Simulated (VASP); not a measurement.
# HF in VASP: a series of runs, part 2 of 2

VASP 6.6.1.

### Step 3. Molecular dynamics, r2SCAN+D3(BJ)

POSCAR reads:

```
HF
1.0
    6.6883740000      0.0000000000      0.0000000000
    0.0000000000      6.6883740000      0.0000000000
    0.0000000000      0.0000000000      6.6883740000
F H
8 8
Direct
    0.1502051600      0.1946675500      0.7150776100
    0.7859171200      0.1230625700      0.8980509600
    0.0002839400      0.7207283700      0.3442206600
    0.7976735000      0.6650935100      0.6528354500
    0.0942342700      0.9695745600      1.0670502800
    0.5077460600      0.3037513100      0.5582070500
    0.5098035500      0.8855362800      0.7343466500
    0.7230732400      0.2878545000      0.2486066900
    0.2725639600      0.2061237700      0.6524014900
    0.6721454700      0.0723204200      0.8239082500
    0.0077029100      0.8160182300      0.2449351200
    0.8673486900      0.6852126800      0.5314434400
    0.1323773200      1.0241577100      0.9448042800
    0.5975414400      0.2990658500      0.4507778200
    0.6006569600      0.7760517500      0.6931002400
    0.7397055200      0.2445830400      0.1151226500
```

INCAR.step1 reads:

```
SYSTEM = HF
ALGO = Normal
EDIFF = 1E-4
ENCUT = 520
GGA = PE
ISMEAR = -1
ISYM = 0
LASPH = .True.
LCHARG = .False.
LREAL = Auto
LWAVE = .True.
NBANDS = 46
NELM = 60
PREC = Accurate
SIGMA = 0.02
```

INCAR.step2 reads:

```
SYSTEM = HF
ALGO = Normal
EDIFF = 1E-5
ENCUT = 520
IBRION = 0
ISIF = 2
ISMEAR = -1
ISTART = 1
ISYM = 0
IVDW = 12
LANGEVIN_GAMMA = 1000 1000
LASPH = .True.
LCHARG = .True.
LMIXTAU = .True.
LREAL = Auto
LWAVE = .False.
MDALGO = 3
METAGGA = R2SCAN
NBANDS = 46
NELM = 60
NELMIN = 4
NSW = 40
POTIM = 0.5
PREC = Accurate
RANDOM_SEED = 520907 0 0
SIGMA = 0.02
TEBEG = 250.0
TEEND = 250.0
VDW_A1 = 0.49484001
VDW_A2 = 5.73083694
VDW_S6 = 1.0
VDW_S8 = 0.78981345
```

KPOINTS reads:

```
k-points
0
Gamma
  1 1 1
  0 0 0
```

Potentials or basis: VASP PAW PBE potentials, release 64 (F, H).

Run with:

```bash
$ cat potpaw_PBE.64/F/POTCAR potpaw_PBE.64/H/POTCAR > POTCAR
$ cp INCAR.step1 INCAR
$ mpirun -np 1 vasp_gam > vasp.out
$ cp INCAR.step2 INCAR
$ mpirun -np 1 vasp_gam > vasp.out
```

OUTCAR:

```text
SYSTEM = HF
   EDIFF = 1E-5
   ENCUT = 520
   IBRION = 0
   ISIF = 2
   ISMEAR = -1
   ISTART = 1
   ISYM = 0
   IVDW = 12
   LASPH = .True.
   LREAL = Auto
   METAGGA = R2SCAN
   NELM = 60
   NELMIN = 4
   NSW = 40
   POTIM = 0.5
   PREC = Accurate
   TEBEG = 250.0
 IVDW          = 12

 ion  position               nearest neighbor table
   1  0.150  0.195  0.715-   9 0.92
   2  0.786  0.123  0.898-  10 0.97
   3  0.000  0.721  0.344-  11 0.92
   4  0.798  0.665  0.653-  12 0.95
   5  0.094  0.970  0.067-  13 0.93
   6  0.508  0.304  0.558-  14 0.94
[... 8 lines left out ...]
  15  0.601  0.776  0.693-   7 0.99
  16  0.740  0.245  0.115-   8 0.95

IMPORTANT INFORMATION: All symmetrisations will be switched off!
NOSYMM: (Re-)initialisation of all symmetry stuff for point group C_1.

----------------------------------------------------------------------------------------

                                     Primitive cell

  volume of cell :     299.2000

  direct lattice vectors                    reciprocal lattice vectors
     6.688374000  0.000000000  0.000000000     0.149513170  0.000000000  0.000000000
     0.000000000  6.688374000  0.000000000     0.000000000  0.149513170  0.000000000
     0.000000000  0.000000000  6.688374000     0.000000000  0.000000000  0.149513170

  length of vectors
[... 141 lines left out ...]
 E8    (eV) :    -0.0181
[... 173 lines left out ...]
  ENERGY OF THE ELECTRON-ION-THERMOSTAT SYSTEM (eV)
  ---------------------------------------------------
% ion-electron   TOTEN  =       -77.148297  see above
  kinetic energy EKIN   =         0.486607
  kin. lattice  EKIN_LAT=         0.000000  (temperature  235.28 K)
  nose potential ES     =         0.000000
  nose kinetic   EPS    =         0.000000
  ---------------------------------------------------
  total energy   ETOTAL =       -76.661690 eV

[... ionic steps 4 to 37 ...]

--------------------------------------- Ionic step       38  -------------------------------------------

 number of electron      63.9999997 magnetization

------------------------ aborting loop because EDIFF is reached ----------------------------------------
[... 123 lines left out ...]
--------------------------------------- Ionic step       40  -------------------------------------------

 number of electron      63.9999999 magnetization

 Free energy of the ion-electron system (eV)
  ---------------------------------------------------
  ext. energy  EPLUGINS =         0.00000000
  ---------------------------------------------------
  free energy    TOTEN  =       -76.93627302 eV

  energy without entropy =      -76.93627302  energy(sigma->0) =      -76.93627302

 E-fermi :  -7.4486     XC(G=0):  -5.0135

 val. band max:       -8.0315717267   @ k =   0.0000   0.0000   0.0000
 cond. band min:       0.2611814836   @ k =   0.0000   0.0000   0.0000
 fundamental gap:      8.2927532103
 Fermi energy:        -7.4486076960

 k-point     1 :       0.0000    0.0000    0.0000
  band No.  band energies     occupation
      1     -30.7763      2.00000
      2     -30.3482      2.00000
      3     -30.1800      2.00000
      4     -30.1371      2.00000
      5     -29.9691      2.00000
      6     -29.6356      2.00000
[... 36 lines left out ...]
     43       6.4664      0.00000
     44       6.6665      0.00000
 [bands above 44 left out]

------------------------ aborting loop because EDIFF is reached ----------------------------------------

 Edisp (eV)   -0.13072

 E8    (eV) :    -0.0180
[... 45 lines left out ...]
  ENERGY OF THE ELECTRON-ION-THERMOSTAT SYSTEM (eV)
  ---------------------------------------------------
% ion-electron   TOTEN  =       -77.066989  see above
  kinetic energy EKIN   =         0.363038
  kin. lattice  EKIN_LAT=         0.000000  (temperature  175.54 K)
  nose potential ES     =         0.000000
  nose kinetic   EPS    =         0.000000
  ---------------------------------------------------
  total energy   ETOTAL =       -76.703951 eV
```

OSZICAR.step1:

```text
N       E                     dE             d eps       ncg     rms          rms(c)
DAV:   1     0.605572267002E+03    0.60557E+03   -0.34942E+04    92   0.126E+03
DAV:   2    -0.138597865946E+02   -0.61943E+03   -0.59114E+03   114   0.322E+02
DAV:   3    -0.691341801712E+02   -0.55274E+02   -0.54996E+02   120   0.104E+02
DAV:   4    -0.698992840471E+02   -0.76510E+00   -0.76443E+00   112   0.142E+01
DAV:   5    -0.699074609114E+02   -0.81769E-02   -0.81719E-02   120   0.142E+00    0.142E+01
DAV:   6    -0.656275807438E+02    0.42799E+01   -0.15393E+01   112   0.194E+01    0.568E+00
DAV:   7    -0.656028927917E+02    0.24688E-01   -0.42386E-01   104   0.304E+00    0.338E+00
DAV:   8    -0.656170635401E+02   -0.14171E-01   -0.82442E-02   120   0.212E+00    0.297E-01
DAV:   9    -0.656177612757E+02   -0.69774E-03   -0.13053E-02   104   0.575E-01    0.182E-01
DAV:  10    -0.656181080824E+02   -0.34681E-03   -0.10906E-03   104   0.216E-01    0.470E-02
DAV:  11    -0.656179632837E+02    0.14480E-03   -0.13837E-04    72   0.112E-01    0.307E-02
DAV:  12    -0.656178940163E+02    0.69267E-04   -0.16008E-04    88   0.965E-02
   1 F= -.65617894E+02 E0= -.65617894E+02  d E =-.944835E-12
```

It took 34 min on 1 thread of Intel Xeon Platinum 8488C (Sapphire Rapids), shared host; peak memory 0.42 GiB.

What came out:

```yaml
Dispersion_energy_per_atom: -0.008 eV
```

The path:
| step | potential energy change (eV) | largest force (eV/Å) | pressure (GPa) | volume (Å³) | temperature (K) |
| --- | --- | --- | --- | --- | --- |
| 1 | 0.0000 | 1.4419 | -0.45 | 299.20 | 218 |
| 2 | 0.0134 | 2.4192 | -0.40 | 299.20 | 236 |
| 3 | 0.0231 | 2.6935 | -0.26 | 299.20 | 235 |
| 4 | 0.0073 | 2.1589 | -0.13 | 299.20 | 243 |
| 5 | -0.0445 | 1.5992 | -0.43 | 299.20 | 220 |
| 6 | -0.0654 | 1.1947 | -0.54 | 299.20 | 178 |
| 7 | -0.0753 | 1.1304 | -0.66 | 299.20 | 179 |
| 8 | -0.0862 | 0.7956 | -0.64 | 299.20 | 258 |
| 9 | -0.0875 | 1.1041 | -0.68 | 299.20 | 231 |
| 10 | -0.0839 | 1.3446 | -0.75 | 299.20 | 194 |
| 11 | -0.0929 | 0.8927 | -0.81 | 299.20 | 181 |
| 12 | -0.0857 | 0.8573 | -0.98 | 299.20 | 180 |
| 13 | -0.0740 | 0.8577 | -1.11 | 299.20 | 169 |
| 14 | -0.0609 | 0.8767 | -1.33 | 299.20 | 199 |
| 15 | -0.0394 | 1.2182 | -1.37 | 299.20 | 237 |
| 16 | -0.0099 | 1.5357 | -1.33 | 299.20 | 241 |
| 17 | 0.0148 | 1.5039 | -1.20 | 299.20 | 228 |
| 18 | 0.0502 | 1.6108 | -1.23 | 299.20 | 189 |
| 19 | 0.0697 | 1.6958 | -1.35 | 299.20 | 182 |
| 20 | 0.0755 | 1.7649 | -1.51 | 299.20 | 153 |
| 21 | 0.0684 | 1.8020 | -1.78 | 299.20 | 151 |
| 22 | 0.0729 | 1.7612 | -1.95 | 299.20 | 159 |
| 23 | 0.0670 | 1.6055 | -1.90 | 299.20 | 163 |
| 24 | 0.0257 | 1.3879 | -1.73 | 299.20 | 190 |
| 25 | -0.0180 | 1.2711 | -1.54 | 299.20 | 247 |
| 26 | -0.0335 | 1.0944 | -1.32 | 299.20 | 223 |
| 27 | -0.0224 | 1.2678 | -1.18 | 299.20 | 237 |
| 28 | 0.0138 | 1.7062 | -1.07 | 299.20 | 273 |
| 29 | 0.0604 | 1.8544 | -0.89 | 299.20 | 217 |
| 30 | 0.0948 | 2.2047 | -0.67 | 299.20 | 131 |
| 31 | 0.1014 | 1.8519 | -0.49 | 299.20 | 181 |
| 32 | 0.0585 | 1.4626 | -0.68 | 299.20 | 197 |
| 33 | 0.0509 | 1.6993 | -0.85 | 299.20 | 188 |
| 34 | 0.0466 | 2.0961 | -0.72 | 299.20 | 171 |
| 35 | 0.0305 | 1.6993 | -0.65 | 299.20 | 153 |
| 36 | 0.0449 | 1.7905 | -0.53 | 299.20 | 159 |
| 37 | 0.0136 | 1.6144 | -0.73 | 299.20 | 236 |
| 38 | 0.0071 | 1.5594 | -1.19 | 299.20 | 248 |
| 39 | 0.0716 | 1.9889 | -1.24 | 299.20 | 179 |
| 40 | 0.1044 | 2.2487 | -1.05 | 299.20 | 176 |

Caveat: the k points lie up to 0.94 Å⁻¹ apart, too coarse for converged energies, forces and pressures; the PAW data sets were made with another functional, which shifts forces and pressure a little.
